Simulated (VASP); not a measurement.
# YSi2 (P6/mmm) in VASP: notebook

The runs below take YSi2 through single point, with PBEsol.

All numbers are computed with VASP 6.6.1; they aren't measurements. Logs are shortened: lines on timing, memory, paths and dates and some standing lists are left out, and cuts for length are marked.

## (1) The cell of the first run

It takes space group P6/mmm (No. 191, hexagonal). Conventional cell: a = 4.034 Å, b = 4.034 Å, c = 3.963 Å, α = 90.00°, β = 90.00°, γ = 120.00°. Within 4.1 Å of Y (site symmetry 6/mmm) lie 12 Si at 3.06 Å and 8 Y at 3.96 to 4.03 Å. Si (site symmetry -6m2) has 3 Si at 2.33 Å and 6 Y at 3.06 Å within 3.1 Å.

## (2) Single point, PBEsol

Input file INCAR:

```
SYSTEM = YSi2
PREC     = Accurate       ! precision mode
ENCUT    = 520            ! plane-wave cutoff, eV
EDIFF    = 1E-6           ! SCF threshold, eV
ISMEAR   = -1             ! smearing method
SIGMA    = 0.05           ! smearing width, eV
LREAL    = .False.        ! projectors in reciprocal space
LASPH    = .True.         ! aspherical terms in the spheres
NELM     = 100            ! most SCF steps
ALGO     = Normal         ! electronic algorithm
ISIF     = 2              ! what is computed and relaxed
LWAVE    = .False.        ! write WAVECAR
LCHARG   = .False.        ! write CHGCAR
GGA      = PS             ! functional
NBANDS   = 16             ! bands
```

Input file KPOINTS:

```
Automatic mesh
0
Gamma
  6 6 5
  0 0 0
```

Input file POSCAR:

```
YSi2
1.0
    4.0341846251      0.0000000000      0.0000000000
   -2.0170923125      3.4937063689      0.0000000000
    0.0000000000      0.0000000000      3.9629937786
Y Si
1 2
Direct
    0.0000000000      0.0000000000      0.0000000000
    0.3333333333      0.6666666667      0.5000000000
    0.6666666667      0.3333333333      0.5000000000
```

Potentials or basis: VASP PAW PBE potentials, release 64 (Y_sv, Si).

On the command line:

```bash
$ cat potpaw_PBE.64/Y_sv/POTCAR potpaw_PBE.64/Si/POTCAR > POTCAR
$ mpirun -np 1 vasp_std > vasp.out
```

OUTCAR:

```text
SYSTEM = YSi2
   PREC = Accurate
   ENCUT = 520
   EDIFF = 1E-6
   ISMEAR = -1
   LREAL = .False.
   LASPH = .True.
   NELM = 100
   ISIF = 2
   GGA = PS

 ion  position               nearest neighbor table
   1  0.000  0.000  0.000-   2 3.06   3 3.06   2 3.06   3 3.06   2 3.06   2 3.06   3 3.06   3 3.06
                             3 3.06   3 3.06   2 3.06   2 3.06
   2  0.333  0.667  0.500-   3 2.33   3 2.33   3 2.33   1 3.06   1 3.06   1 3.06   1 3.06   1 3.06
                             1 3.06
   3  0.667  0.333  0.500-   2 2.33   2 2.33   2 2.33   1 3.06   1 3.06   1 3.06   1 3.06   1 3.06
                             1 3.06

  LATTYP: Found a hexagonal cell.
 ALAT       =     4.0341846251
 C/A-ratio  =     0.9823531015

  Lattice vectors:

 A1 = (   4.0341846251,   0.0000000000,   0.0000000000)
 A2 = (  -2.0170923125,   3.4937063689,   0.0000000000)
 A3 = (   0.0000000000,   0.0000000000,   3.9629937786)

Analysis of symmetry for initial positions (statically):
=====================================================================
 Subroutine PRICEL returns:
 Original cell was already a primitive cell.

 Routine SETGRP: Setting up the symmetry group for a
 hexagonal supercell.

 Subroutine GETGRP returns: Found 24 space group operations
 (whereof 24 operations were pure point group operations)
 out of a pool of 24 trial point group operations.

The static configuration has the point symmetry D_6h.

Analysis of symmetry for dynamics (positions and initial velocities):
=====================================================================
 Subroutine PRICEL returns:
 Original cell was already a primitive cell.

 Routine SETGRP: Setting up the symmetry group for a
 hexagonal supercell.

 Subroutine GETGRP returns: Found 24 space group operations
 (whereof 24 operations were pure point group operations)
 out of a pool of 24 trial point group operations.

The dynamic configuration has the point symmetry D_6h.

 Subroutine INISYM returns: Found 24 space group operations
 (whereof 24 operations are pure point group operations),
 and found     1 'primitive' translations

----------------------------------------------------------------------------------------

                                     Primitive cell

  volume of cell :      55.8555

  direct lattice vectors                    reciprocal lattice vectors
     4.034184625  0.000000000  0.000000000     0.247881565  0.143114489  0.000000000
    -2.017092312  3.493706369  0.000000000     0.000000000  0.286228977  0.000000000
     0.000000000  0.000000000  3.962993779     0.000000000  0.000000000  0.252334486

  length of vectors
     4.034184625  4.034184625  3.962993779     0.286228977  0.286228977  0.252334486

  position of ions in fractional coordinates (direct lattice)
     0.000000000  0.000000000  0.000000000
     0.333333333  0.666666667  0.500000000
     0.666666667  0.333333333  0.500000000

  ion indices of the primitive-cell ions
   primitive index   ion index
                 1           1
                 2           2
                 3           3

----------------------------------------------------------------------------------------

 KPOINTS: Automatic mesh

Automatic generation of k-mesh.
 Grid dimensions read from file:
 generate k-points for:    6    6    5

 Generating k-lattice:

  Cartesian coordinates                     Fractional coordinates (reciprocal lattice)
     0.041313594  0.023852415  0.000000000     0.166666667  0.000000000  0.000000000
     0.000000000  0.047704830  0.000000000     0.000000000  0.166666667  0.000000000
     0.000000000  0.000000000  0.050466897     0.000000000  0.000000000  0.200000000

  Length of vectors
     0.047704830  0.047704830  0.050466897

  Shift w.r.t. Gamma in fractional coordinates (k-lattice)
     0.000000000  0.000000000  0.000000000

 Subroutine IBZKPT returns following result:
 ===========================================

 Found     21 irreducible k-points:

 Following reciprocal coordinates:
            Coordinates               Weight
  0.000000  0.000000  0.000000      1.000000
  0.166667  0.000000  0.000000      6.000000
  0.333333  0.000000  0.000000      6.000000
  0.500000 -0.000000  0.000000      3.000000
  0.166667  0.166667  0.000000      6.000000
  0.333333  0.166667  0.000000     12.000000
[... 13 lines left out ...]
  0.333333  0.166667  0.400000     24.000000
  0.333333  0.333333  0.400000      4.000000
   k-points           NKPTS =     21   k-points in BZ     NKDIM =     21   number of bands    NBANDS=     16
   number of dos      NEDOS =    301   number of ions     NIONS =      3
   total plane-waves  NPLWV =  27000
   dimension x,y,z NGX =    30 NGY =   30 NGZ =   30
   dimension x,y,z NGXF=    60 NGYF=   60 NGZF=   60
   ions per type =               1   2
   NGX,Y,Z   is equivalent  to a cutoff of  12.36, 12.36, 12.58 a.u.
   NGXF,Y,Z  is equivalent  to a cutoff of  24.73, 24.73, 25.17 a.u.
 SYSTEM =  YSi2
   PREC   = accura    normal or accurate (medium, high low for compatibility)
   ISTART =      0    job   : 0-new  1-cont  2-samecut
   ICHARG =      2    charge: 1-file 2-atom 10-const
   ISPIN  =      1    spin polarized calculation?
   LNONCOLLINEAR =      F non collinear calculations
   LSORBIT =      F    spin-orbit coupling
   LASPH  =      T    aspherical Exc in radial PAW
   ENCUT  =  520.0 eV  38.22 Ry    6.18 a.u.   7.50  7.50  7.37*2*pi/ulx,y,z
   NELM   =    100;   NELMIN=  2; NELMDL= -5     # of ELM steps
   EDIFF  = 0.1E-05   stopping-criterion for ELM
   LREAL  =      F    real-space projection
   EDIFFG = 0.1E-04   stopping-criterion for IOM
   NSW    =      0    number of steps for IOM
   IBRION =     -1    ionic relax: 0-MD 1-quasi-New 2-CG
   NFREE  =      0    steps in history (QN), initial steepest desc. (CG)
   ISIF   =      2    stress and relaxation
   ISYM   =      2    0-nonsym 1-usesym 2-fastsym
   POTIM  = 0.5000    time-step for ionic-motion
   TEBEG  =    0.0;   TEEND  =   0.0 temperature during run
   PSTRESS=    0.0 pullay stress
   NELECT =      19.0000    total number of electrons
   NUPDOWN=      -1.0000    fix difference up-down
   EMIN   =  10.00;   EMAX   =-10.00  energy-range for DOS
   EFERMI =   0.00;   METHOD = LEGACY
   ISMEAR =    -1;   SIGMA  =   0.05  broadening in eV -4-tet -1-fermi 0-gaus
   EFERMI_NEDOS =   21; number of points for ismear=-14 and -15
   IALGO  =     38    algorithm
   IMIX   =      4    mixing-type and parameters
     AMIX     =   0.40;   BMIX     =  1.00
     AMIX_MAG =   1.60;   BMIX_MAG =  1.00
  volume/ion in A,a.u.               =      18.62       125.64
  Fermi-wavevector in a.u.,A,eV,Ry     =   1.142802  2.159582 17.769148  1.305996
  Thomas-Fermi vector in A             =   2.279499
   LORBIT       =      0    0 simple, 1 ext, 2 COOP (PROOUT), +10 PAW based schemes
   GGA     = PS    functional components
   LHFCALC =     F    Hartree Fock is set to
   AEXX    =    0.0000 exact exchange contribution
   IVDW    =     0    specifies the selected vdW correction
   LEPSILON=     F    determine dielectric tensor
   LRPA    =     F    only Hartree local field effects (RPA)
 non-spin polarized calculation
  energy-cutoff  :      520.00
  volume of cell :       55.86
 maximum number of plane-waves:      1539
 NGX is ok and might be reduce to    30
   NGX = 15   NGY = 15   NGZ = 15

 number of electron      19.0000001 magnetization

 Free energy of the ion-electron system (eV)
  ---------------------------------------------------
  ext. energy  EPLUGINS =         0.00000000
  ---------------------------------------------------
  free energy    TOTEN  =       -20.17244726 eV

  energy without entropy =      -20.15699112  energy(sigma->0) =      -20.16471919

 E-fermi :   7.2842     XC(G=0): -10.7632

 val. band max:        7.2569430935   @ k =   0.1667   0.0000   0.0000
 cond. band min:       7.3215668801   @ k =   0.1667   0.0000   0.4000
 fundamental gap:      0.0646237867
 Fermi energy:         7.2841810681

 k-point     1 :       0.0000    0.0000    0.0000
  band No.  band energies     occupation
      1     -35.2689      2.00000
      2     -15.3360      2.00000
      3     -15.2756      2.00000
      4     -15.2756      2.00000
      5      -5.0679      2.00000
      6       3.7484      2.00000
[... 8 lines left out ...]
     15      10.9823      0.00000
     16      10.9840      0.00000

 k-point     2 :       0.1667    0.0000    0.0000
  band No.  band energies     occupation
      1     -35.2662      2.00000
      2     -15.3286      2.00000
      3     -15.3258      2.00000
      4     -15.2865      2.00000
      5      -4.7130      2.00000
      6       2.0783      2.00000
[... 8 lines left out ...]
     15      10.7665      0.00000
     16      11.6425      0.00000

 k-point     3 :       0.3333    0.0000    0.0000
  band No.  band energies     occupation
      1     -35.2606      2.00000
      2     -15.4235      2.00000
      3     -15.3139      2.00000
      4     -15.3081      2.00000
      5      -3.7197      2.00000
      6      -0.0980      2.00000
[... 8 lines left out ...]
     15      11.8444      0.00000
     16      12.7551      0.00000

 k-point     4 :       0.5000   -0.0000    0.0000
  band No.  band energies     occupation
      1     -35.2578      2.00000
      2     -15.4711      2.00000
      3     -15.3189      2.00000
      4     -15.3064      2.00000
      5      -2.5759      2.00000
      6      -1.6364      2.00000
[... 8 lines left out ...]
     15      10.7169      0.00000
     16      14.5564      0.00000
[... 267 lines left out ...]
 k-point    19 :       0.1667    0.1667    0.4000
  band No.  band energies     occupation
      1     -35.2552      2.00000
      2     -15.4775      2.00000
      3     -15.3608      2.00000
      4     -15.2935      2.00000
      5      -3.4952      2.00000
      6       0.9618      2.00000
[... 8 lines left out ...]
     15      11.7524      0.00000
     16      12.8842      0.00000

 k-point    20 :       0.3333    0.1667    0.4000
  band No.  band energies     occupation
      1     -35.2513      2.00000
      2     -15.4539      2.00000
      3     -15.4111      2.00000
      4     -15.3229      2.00000
      5      -2.7475      2.00000
      6      -0.6617      2.00000
[... 8 lines left out ...]
     15      11.8574      0.00000
     16      12.0282      0.00000

 k-point    21 :       0.3333    0.3333    0.4000
  band No.  band energies     occupation
      1     -35.2499      2.00000
      2     -15.4460      2.00000
      3     -15.3805      2.00000
      4     -15.3805      2.00000
      5      -1.8128      2.00000
      6      -1.8128      2.00000
[... 8 lines left out ...]
     15      11.2495      0.00000
     16      12.3711      0.00000

------------------------ aborting loop because EDIFF is reached ----------------------------------------

  FORCE on cell =-STRESS in cart. coord.  units (eV):
  Direction    XX          YY          ZZ          XY          YZ          ZX
  --------------------------------------------------------------------------------------
  -------------------------------------------------------------------------------------
  Total        0.0255006      0.0255006      0.0036122      0.0000000      0.0000000      0.0000000
  in kB        0.7314684      0.7314684      0.1036143      0.0000000      0.0000000      0.0000000
  external PRESSURE =       0.5221837 kB  Pullay stress =       0.0000000 kB

 VOLUME and BASIS-vectors are now :
 -----------------------------------------------------------------------------
  energy-cutoff  :      520.00
  volume of cell :       55.86
      direct lattice vectors                 reciprocal lattice vectors
     4.034184625  0.000000000  0.000000000     0.247881565  0.143114489  0.000000000
    -2.017092312  3.493706369  0.000000000     0.000000000  0.286228977  0.000000000
     0.000000000  0.000000000  3.962993779     0.000000000  0.000000000  0.252334486

 POSITION                                       TOTAL-FORCE (eV/Angst)
 -----------------------------------------------------------------------------------
      0.00000      0.00000      0.00000        -0.000000      0.000000      0.000000
     -0.00000      2.32914      1.98150        -0.000000      0.000000      0.000000
      2.01709      1.16457      1.98150         0.000000     -0.000000     -0.000000
 -----------------------------------------------------------------------------------
    total drift:                                0.000000     -0.000000      0.000000

  FREE ENERGIE OF THE ION-ELECTRON SYSTEM (eV)
  ---------------------------------------------------
  free  energy   TOTEN  =       -20.1724472576 eV

  energy  without entropy=      -20.1569911196  energy(sigma->0) =      -20.16471919
```

It took 9.7 s on 1 thread of Intel Xeon 6975P-C (Granite Rapids), shared host; peak memory 0.18 GiB.

Results:

| Property | Result |
| --- | --- |
| Free energy | -20.1724 eV |
| Pressure | 0.1 GPa |
| Band gap on the k mesh | zero (an odd number of electrons rules out a gap without spin polarisation) |

Caveat: the PAW data sets were made with another functional, which shifts forces and pressure a little.

(Continued in part 2 of 2.)
